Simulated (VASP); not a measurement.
Write the native input for VASP 6.6.1 that does the following.

```
Task                   : single point
Functional             : r2SCAN
Potentials or basis    : VASP PAW PBE potentials, release 64 (Pb_d, O, S)
Cutoff                 : 520 eV
k mesh                 : 12 × 12 × 1
Occupations            : fermi-dirac, width 0.02 eV
Spin                   : no spin polarisation
Dipole correction      : yes
Further INCAR settings : ALGO = Normal; EDIFF = 1e-06; NBANDS = 20
```

PbSO (T1 sheet), a slab with vacuum:

```
Pb O S
1.0
     3.95941    0.00000    0.00000
    -1.97970    3.42895    0.00000
     0.00000    0.00000   18.53120
Pb O S
1 1 1
Direct
  0.00000 0.00000 0.51718
  0.33333 0.66667 0.56830
  0.66667 0.33333 0.43170
```

The cell isn't the ideal one: plane stretched by 1.1, LAPW.

These files were run (other wordings do the same):

POSCAR

```
PbSO
1.0
    3.9594085882      0.0000000000      0.0000000000
   -1.9797042941      3.4289484213      0.0000000000
    0.0000000000      0.0000000000     18.5312000000
Pb O S
1 1 1
Direct
    0.0000000000      0.0000000000      0.5171796608
    0.3333333333      0.6666666667      0.5682966159
    0.6666666667      0.3333333333      0.4317033841
```

INCAR.step1

```
ALGO = Normal
DIPOL = 0.5 0.5 0.506
EDIFF = 1E-4
ENCUT = 520
GGA = PE
IDIPOL = 3
ISMEAR = -1
LASPH = True
LCHARG = False
LDIPOL = True
LREAL = False
LWAVE = True
NBANDS = 20
NELM = 100
PREC = Accurate
SIGMA = 0.02
```

INCAR.step2

```
ALGO = Normal
DIPOL = 0.5 0.5 0.506
EDIFF = 1E-6
ENCUT = 520
IDIPOL = 3
ISIF = 2
ISMEAR = -1
ISTART = 1
LASPH = True
LCHARG = True
LDIPOL = True
LELF = True
LMIXTAU = True
LREAL = False
LVACPOTAV = True
LVHAR = True
LWAVE = False
METAGGA = R2SCAN
NBANDS = 20
NELM = 100
PREC = Accurate
SIGMA = 0.02
```

KPOINTS

```
k-points
0
Gamma
  12 12 1
```

Potentials or basis: VASP PAW PBE potentials, release 64 (Pb_d, O, S).

Run with:

```console
$ cat potpaw_PBE.64/Pb_d/POTCAR potpaw_PBE.64/O/POTCAR potpaw_PBE.64/S/POTCAR > POTCAR
$ cp INCAR.step1 INCAR
$ mpirun -np 1 vasp_std > vasp.out
$ cp INCAR.step2 INCAR
$ mpirun -np 1 vasp_std > vasp.out
```

It gave:

```json
{
 "Largest force": "0.949 eV/Å",
 "Band gap on the k mesh": "0.41 eV, direct",
 "Ionisation potential of the upper face": "7.55 eV"
}
```

Caveat: the PAW data sets were made with another functional, which shifts forces and pressure a little; spin-orbit coupling is left out, which as a rule narrows the gap of such compounds by several tenths of an eV.

Wall time 15 min on 1 thread of Intel(R) Xeon(R) Platinum 8375C CPU @ 2.90GHz (Ice Lake), with other jobs on the host, peak memory 0.44 GiB.
